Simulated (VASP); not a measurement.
Method: PBE GGA, VASP's PBE PAW potentials (set 64) (plane waves; VASP).

A VASP calculation is set up with these files.

**KPOINTS**
```
Automatic
0
G
  6 4 1
0 0 0
```

POSCAR:
```
NaH(110) slab
1
    3.4128628243    -0.0000000000    -0.0000000000
   -0.0000000000     4.8265170216     0.0000000000
    0.0000000000     0.0000000000    31.8999197207
Na H
10 10
Direct
  0.0000000000   0.0000000000   0.2592800000
  0.5000000000   0.5000000000   0.3127740000
  0.0000000000   0.0000000000   0.3662670000
  0.5000000000   0.5000000000   0.4197600000
  0.0000000000   0.0000000000   0.4732530000
  0.5000000000   0.5000000000   0.5267470000
  0.0000000000   0.0000000000   0.5802400000
  0.5000000000   0.5000000000   0.6337330000
  0.0000000000   0.0000000000   0.6872260000
  0.5000000000   0.5000000000   0.7407200000
  0.5000000000   0.0000000000   0.3127740000
  0.0000000000   0.5000000000   0.2592800000
  0.5000000000   0.0000000000   0.4197600000
  0.0000000000   0.5000000000   0.3662670000
  0.5000000000   0.0000000000   0.5267470000
  0.0000000000   0.5000000000   0.4732530000
  0.5000000000   0.0000000000   0.6337330000
  0.0000000000   0.5000000000   0.5802400000
  0.5000000000   0.0000000000   0.7407200000
  0.0000000000   0.5000000000   0.6872260000
```

### INCAR
```
SYSTEM  =  NaH(110) slab
PREC  =  Normal; ENCUT  =  400; LREAL  =  Auto
LASPH  =  T
EDIFF  =  1E-5; NELM  =  100; NELMIN  =  4
ALGO  =  Normal
ISMEAR  =  0; SIGMA  =  0.05
GGA  =  PE
IBRION  =  2; NSW  =  50; ISIF  =  2
EDIFFG  =  -0.03
LWAVE  =  T; LCHARG  =  F
DIPOL  =  0.5 0.5 0.5
LDIPOL  =  T; IDIPOL  =  3
```

POTCAR, in this order: Na_pv H (PBE.64 set). Program: vasp_std.

The resulting files:

**OUTCAR**
```
 ion  position               nearest neighbor table
   1  0.000  0.000  0.259-
   2  0.500  0.500  0.313-
   3  0.000  0.000  0.366-
   4  0.500  0.500  0.420-
   5  0.000  0.000  0.473-
   6  0.500  0.500  0.527-
   7  0.000  0.000  0.580-
   8  0.500  0.500  0.634-
   9  0.000  0.000  0.687-
  10  0.500  0.500  0.741-
  11  0.500  0.000  0.313-
  12  0.000  0.500  0.259-
  13  0.500  0.000  0.420-
  14  0.000  0.500  0.366-
  15  0.500  0.000  0.527-
  16  0.000  0.500  0.473-
  17  0.500  0.000  0.634-
  18  0.000  0.500  0.580-
  19  0.500  0.000  0.741-
  20  0.000  0.500  0.687-
  LATTYP: Found a simple orthorhombic cell.
 ALAT       =     3.4128628243
 B/A-ratio  =     1.4142136002
 C/A-ratio  =     9.3469680333
 Subroutine PRICEL returns:
 Original cell was already a primitive cell.
 Subroutine GETGRP returns: Found  8 space group operations
The static configuration has the point symmetry C_2v.
 The point group associated with its full space group is D_2h.
The dynamic configuration has the point symmetry C_2v.
 Subroutine INISYM returns: Found  8 space group operations
 Subroutine IBZKPT returns following result:
 Found     12 irreducible k-points:

 Following reciprocal coordinates:
            Coordinates               Weight
  0.000000  0.000000  0.000000      1.000000
  0.166667  0.000000  0.000000      2.000000
  0.333333  0.000000  0.000000      2.000000
  0.500000  0.000000  0.000000      1.000000
  0.000000  0.250000  0.000000      2.000000
  0.166667  0.250000  0.000000      4.000000
  0.333333  0.250000  0.000000      4.000000
  0.500000  0.250000  0.000000      2.000000
  0.000000  0.500000  0.000000      1.000000
  0.166667  0.500000  0.000000      2.000000
  0.333333  0.500000  0.000000      2.000000
  0.500000  0.500000  0.000000      1.000000
   k-points           NKPTS =     12   k-points in BZ     NKDIM =     12   number of bands    NBANDS=     51
   number of dos      NEDOS =    301   number of ions     NIONS =     20
   total plane-waves  NPLWV =  69120
   dimension x,y,z NGX =    18 NGY =   24 NGZ =  160
   dimension x,y,z NGXF=    36 NGYF=   48 NGZF=  320
   ions per type =              10  10
   PREC   = normal    normal or accurate (medium, high low for compatibility)
   ISTART =      0    job   : 0-new  1-cont  2-samecut
   ICHARG =      2    charge: 1-file 2-atom 10-const
   ISPIN  =      1    spin polarized calculation?
   LNONCOLLINEAR =      F non collinear calculations
   LSORBIT =      F    spin-orbit coupling
   INIWAV =      1    electr: 0-lowe 1-rand  2-diag
   ENCUT  =  400.0 eV  29.40 Ry    5.42 a.u.   5.57  7.87 52.02*2*pi/ulx,y,z
   NELM   =    100;   NELMIN=  4; NELMDL= -5     # of ELM steps
   EDIFF  = 0.1E-04   stopping-criterion for ELM
   LREAL  =      T    real-space projection
   NLSPLINE    = F    spline interpolate recip. space projectors
   LMAXMIX     =    2 max onsite mixed and CHGCAR
   VOSKOWN=      0    Vosko Wilk Nusair interpolation
   EDIFFG = -.3E-01   stopping-criterion for IOM
   NSW    =     50    number of steps for IOM
   NBLOCK =      1;   KBLOCK =     50    inner block; outer block
   IBRION =      2    ionic relax: 0-MD 1-quasi-New 2-CG
   NFREE  =      1    steps in history (QN), initial steepest desc. (CG)
   ISIF   =      2    stress and relaxation
...
```

**OSZICAR**
```
       N       E                     dE             d eps       ncg     rms          rms(c)
DAV:   1     0.588460044006E+03    0.58846E+03   -0.37407E+04  1624   0.120E+03
DAV:   2    -0.118053073618E+02   -0.60027E+03   -0.58408E+03  1390   0.367E+02
DAV:   3    -0.535773093273E+02   -0.41772E+02   -0.41586E+02  1423   0.123E+02
DAV:   4    -0.550905351594E+02   -0.15132E+01   -0.15116E+01  1434   0.208E+01
DAV:   5    -0.551221557841E+02   -0.31621E-01   -0.31617E-01  1402   0.318E+00    0.102E+01
DAV:   6    -0.511969733030E+02    0.39252E+01   -0.30051E+00  1417   0.621E+00    0.477E+00
DAV:   7    -0.498940744112E+02    0.13029E+01   -0.30311E+00  1423   0.835E+00    0.116E+00
DAV:   8    -0.498663668472E+02    0.27708E-01   -0.26958E-01  1401   0.276E+00    0.352E-01
DAV:   9    -0.498537917131E+02    0.12575E-01   -0.64511E-02  1536   0.103E+00    0.216E-01
DAV:  10    -0.498500821294E+02    0.37096E-02   -0.78238E-03  1368   0.527E-01    0.934E-02
DAV:  11    -0.498496758382E+02    0.40629E-03   -0.21682E-03  1385   0.212E-01    0.639E-02
DAV:  12    -0.498512764956E+02   -0.16007E-02   -0.18930E-03  1744   0.283E-01    0.333E-02
DAV:  13    -0.498524289745E+02   -0.11525E-02   -0.69370E-04  1333   0.118E-01    0.232E-02
DAV:  14    -0.498532895587E+02   -0.86058E-03   -0.13410E-04  1230   0.667E-02    0.120E-02
DAV:  15    -0.498536862748E+02   -0.39672E-03   -0.59792E-05   987   0.403E-02    0.750E-03
DAV:  16    -0.498537612653E+02   -0.74990E-04   -0.19001E-05   900   0.259E-02    0.608E-03
DAV:  17    -0.498538604671E+02   -0.99202E-04   -0.89213E-06   880   0.152E-02    0.236E-03
DAV:  18    -0.498539239540E+02   -0.63487E-04   -0.10308E-05   898   0.137E-02    0.273E-03
DAV:  19    -0.498539807359E+02   -0.56782E-04   -0.25486E-06   842   0.906E-03    0.200E-03
DAV:  20    -0.498540530808E+02   -0.72345E-04   -0.52545E-06   846   0.863E-03    0.218E-03
DAV:  21    -0.498540657073E+02   -0.12626E-04   -0.76437E-07   854   0.516E-03    0.728E-04
DAV:  22    -0.498540730031E+02   -0.72958E-05   -0.46907E-07   792   0.270E-03
   1 F= -.49854073E+02 E0= -.49854073E+02  d E =-.498541E+02
       N       E                     dE             d eps       ncg     rms          rms(c)
DAV:   1    -0.498617981300E+02   -0.77324E-02   -0.18118E+00  1368   0.432E+00    0.673E-02
DAV:   2    -0.498645506626E+02   -0.27525E-02   -0.28356E-02  1392   0.672E-01    0.317E-02
DAV:   3    -0.498646255213E+02   -0.74859E-04   -0.88146E-04  1200   0.119E-01    0.231E-02
DAV:   4    -0.498646210391E+02    0.44822E-05   -0.54401E-05  1112   0.480E-02
   2 F= -.49864621E+02 E0= -.49864621E+02  d E =-.105480E-01
       N       E                     dE             d eps       ncg     rms          rms(c)
DAV:   1    -0.498597221011E+02    0.49034E-02   -0.16398E+01  1349   0.132E+01    0.217E-01
DAV:   2    -0.498878781384E+02   -0.28156E-01   -0.29170E-01  1463   0.208E+00    0.978E-02
DAV:   3    -0.498887397718E+02   -0.86163E-03   -0.97952E-03  1410   0.407E-01    0.760E-02
DAV:   4    -0.498887201933E+02    0.19579E-04   -0.62777E-04  1231   0.161E-01    0.312E-02
DAV:   5    -0.498887567932E+02   -0.36600E-04   -0.12736E-04  1118   0.772E-02    0.981E-03
DAV:   6    -0.498887927173E+02   -0.35924E-04   -0.34146E-05  1051   0.476E-02    0.478E-03
DAV:   7    -0.498888149018E+02   -0.22184E-04   -0.62467E-06   858   0.134E-02    0.327E-03
DAV:   8    -0.498888471445E+02   -0.32243E-04   -0.52374E-06   843   0.144E-02    0.160E-03
DAV:   9    -0.498888686951E+02   -0.21551E-04   -0.25890E-06   817   0.706E-03    0.130E-03
DAV:  10    -0.498888929721E+02   -0.24277E-04   -0.37515E-06   823   0.668E-03    0.822E-04
DAV:  11    -0.498889010333E+02   -0.80612E-05   -0.11174E-06   818   0.491E-03
   3 F= -.49888901E+02 E0= -.49888901E+02  d E =-.348280E-01
       N       E                     dE             d eps       ncg     rms          rms(c)
DAV:   1    -0.497568269507E+02    0.13207E+00   -0.66950E+01  1324   0.280E+01    0.468E-01
DAV:   2    -0.499032211531E+02   -0.14639E+00   -0.15066E+00  1495   0.456E+00    0.207E-01
DAV:   3    -0.499072066687E+02   -0.39855E-02   -0.44395E-02  1480   0.849E-01    0.164E-01
DAV:   4    -0.499071374857E+02    0.69183E-04   -0.28247E-03  1345   0.292E-01    0.763E-02
DAV:   5    -0.499072706662E+02   -0.13318E-03   -0.54582E-04  1262   0.141E-01    0.205E-02
DAV:   6    -0.499073706564E+02   -0.99990E-04   -0.12051E-04  1206   0.708E-02    0.114E-02
DAV:   7    -0.499074138845E+02   -0.43228E-04   -0.18756E-05  1006   0.216E-02    0.723E-03
DAV:   8    -0.499074842031E+02   -0.70319E-04   -0.16056E-05   885   0.205E-02    0.301E-03
DAV:   9    -0.499075436694E+02   -0.59466E-04   -0.12709E-05   886   0.123E-02    0.341E-03
DAV:  10    -0.499075955132E+02   -0.51844E-04   -0.97890E-06   872   0.138E-02    0.166E-03
DAV:  11    -0.499076149090E+02   -0.19396E-04   -0.40593E-06   841   0.908E-03    0.202E-03
DAV:  12    -0.499076201152E+02   -0.52062E-05   -0.69761E-07   813   0.423E-03
   4 F= -.49907620E+02 E0= -.49907620E+02  d E =-.535471E-01
       N       E                     dE             d eps       ncg     rms          rms(c)
DAV:   1    -0.499067808483E+02    0.83406E-03   -0.66215E-01  1311   0.261E+00    0.405E-02
DAV:   2    -0.499077887537E+02   -0.10079E-02   -0.10332E-02  1332   0.399E-01    0.195E-02
DAV:   3    -0.499078160503E+02   -0.27297E-04   -0.31355E-04  1118   0.670E-02    0.139E-02
DAV:   4    -0.499078152074E+02    0.84293E-06   -0.19843E-05  1042   0.225E-02
   5 F= -.49907815E+02 E0= -.49907815E+02  d E =-.537422E-01
       N       E                     dE             d eps       ncg     rms          rms(c)
DAV:   1    -0.499077122079E+02    0.10384E-03   -0.63659E-02  1336   0.808E-01    0.122E-02
DAV:   2    -0.499078087020E+02   -0.96494E-04   -0.98690E-04  1139   0.124E-01    0.660E-03
DAV:   3    -0.499078113082E+02   -0.26062E-05   -0.29463E-05  1000   0.219E-02    0.474E-03
DAV:   4    -0.499078114700E+02   -0.16178E-06   -0.20079E-06   785   0.871E-03
   6 F= -.49907811E+02 E0= -.49907811E+02  d E =-.537385E-01
       N       E                     dE             d eps       ncg     rms          rms(c)
DAV:   1    -0.499092710815E+02   -0.14598E-02   -0.49748E-01  1288   0.289E+00    0.603E-02
DAV:   2    -0.499097892203E+02   -0.51814E-03   -0.66625E-03  1319   0.402E-01    0.328E-02
DAV:   3    -0.499097372506E+02    0.51970E-04   -0.24234E-04  1405   0.786E-02    0.125E-02
DAV:   4    -0.499097189956E+02    0.18255E-04   -0.42408E-05  1078   0.336E-02    0.391E-03
DAV:   5    -0.499097189313E+02    0.64283E-07   -0.18389E-05  1062   0.182E-02
   7 F= -.49909719E+02 E0= -.49909719E+02  d E =-.190746E-02
       N       E                     dE             d eps       ncg     rms          rms(c)
DAV:   1    -0.499097838853E+02   -0.64890E-04   -0.10276E+00  1291   0.415E+00    0.864E-02
DAV:   2    -0.499108393338E+02   -0.10554E-02   -0.13822E-02  1352   0.580E-01    0.473E-02
DAV:   3    -0.499107141537E+02    0.12518E-03   -0.51275E-04  1491   0.117E-01    0.184E-02
DAV:   4    -0.499106705910E+02    0.43563E-04   -0.93446E-05  1131   0.536E-02    0.613E-03
DAV:   5    -0.499106714725E+02   -0.88156E-06   -0.45298E-05  1073   0.293E-02
   8 F= -.49910671E+02 E0= -.49910671E+02  d E =-.286000E-02
```

### OUTCAR
```
------------------------ aborting loop because EDIFF is reached ----------------------------------------
  FORCE on cell =-STRESS in cart. coord.  units (eV):
  Direction    XX          YY          ZZ          XY          YZ          ZX
  --------------------------------------------------------------------------------------
  Total        1.0432266     -3.1764530     -1.0951844      0.0000000      0.0000000      0.0000000
  in kB        3.1808776     -9.6852482     -3.3393011      0.0000000      0.0000000      0.0000000
  external PRESSURE =      -3.2812239 kB  Pullay stress =       0.0000000 kB
  volume of cell :      525.46
      direct lattice vectors                 reciprocal lattice vectors
     3.412862824  0.000000000  0.000000000     0.293009140  0.000000000  0.000000000
     0.000000000  4.826517022  0.000000000     0.000000000  0.207188744  0.000000000
     0.000000000  0.000000000 31.899919721     0.000000000  0.000000000  0.031348041
  FREE ENERGIE OF THE ION-ELECTRON SYSTEM (eV)
  ---------------------------------------------------
  free  energy   TOTEN  =       -49.9106714725 eV

  energy  without entropy=      -49.9106714725  energy(sigma->0) =      -49.91067147

 reached required accuracy - stopping structural energy minimisation
```
(Selected blocks of OUTCAR.)

CONTCAR:
```
NaH(110) slab
   1.00000000000000
     3.4128628242999999    0.0000000000000000    0.0000000000000000
     0.0000000000000000    4.8265170216000000    0.0000000000000000
     0.0000000000000000    0.0000000000000000   31.8999197207000016
  Na              H
    10    10
Direct
     0.0000000000000000    0.0000000000000000    0.2627491155177588
     0.5000000000000000    0.5000000000000000    0.3094410505458107
     0.0000000000000000    0.0000000000000000    0.3665450831066938
     0.5000000000000000    0.5000000000000000    0.4194556537040763
     0.0000000000000000    0.0000000000000000    0.4731900480237857
     0.5000000000000000    0.5000000000000000    0.5268099519762143
     0.0000000000000000    0.0000000000000000    0.5805443462959236
     0.5000000000000000    0.5000000000000000    0.6334549168933060
     0.0000000000000000    0.0000000000000000    0.6905589494541894
     0.5000000000000000    0.5000000000000000    0.7372508844822412
     0.5000000000000000    0.0000000000000000    0.3109952394432791
     0.0000000000000000    0.5000000000000000    0.2605148869456037
     0.5000000000000000    0.0000000000000000    0.4195003347998735
     0.0000000000000000    0.5000000000000000    0.3660530648395721
     0.5000000000000000    0.0000000000000000    0.5267369944840441
     0.0000000000000000    0.5000000000000000    0.4732630055159560
     0.5000000000000000    0.0000000000000000    0.6339469351604279
     0.0000000000000000    0.5000000000000000    0.5804996652001265
     0.5000000000000000    0.0000000000000000    0.7394851130543962
     0.0000000000000000    0.5000000000000000    0.6890047605567208
```

The cell is a thin slab with vacuum, built from NaH (rock salt): (110) face.
